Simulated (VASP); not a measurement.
Input:

```xyz
6
Lattice="4.1070 0.0000 0.0000 0.0000 4.1070 0.0000 0.0000 0.0000 2.6467" Properties=species:S:1:pos:R:3 pbc="T T T"
Si     0.0000     0.0000     0.0000
Si     2.0535     2.0535     1.3233
O      1.2499     1.2499     0.0000
O      3.3034     0.8036     1.3233
O      0.8036     3.3034     1.3233
O      2.8572     2.8572     0.0000
```

Calculation: LDA (Ceperley-Alder, Perdew-Zunger), VASP's LDA PAW potentials (set 64) (plane waves; VASP 6.6.1). Run with 620 eV cut-off, 6×6×8 Γ-centred mesh, Gaussian smearing of 0.050 eV, potentials Si O.

Energy and stress use the plane-wave basis of the starting cell.

Problem. The ions, cell shape and volume at an external pressure of 20.0 GPa are relaxed. Which structure does the run end with?

Solution. 
```xyz
6
Lattice="4.0658 0.0000 0.0000 0.0000 4.0658 0.0000 0.0000 0.0000 2.6314" Properties=species:S:1:pos:R:3 pbc="T T T"
Si     4.0658     0.0000     0.0000
Si     2.0329     2.0329     1.3157
O      1.2345     1.2345     2.6314
O      3.2674     0.7984     1.3157
O      0.7984     3.2674     1.3157
O      2.8313     2.8313     0.0000
```
Space group P4_2/mnm (136), at a tolerance of 0.03 Å.

Problem. How do energy and volume change from the first to the last step?

Solution. The energy (σ→0) changes by +17.6 meV/atom and the volume by -2.6 %, in 7 ionic steps.

The compound is SiO2 in the rutile structure, stishovite, a high-pressure form. This run relaxes it under an external pressure of 20 GPa. Symmetry was kept, so distortions that lower it aren't found.
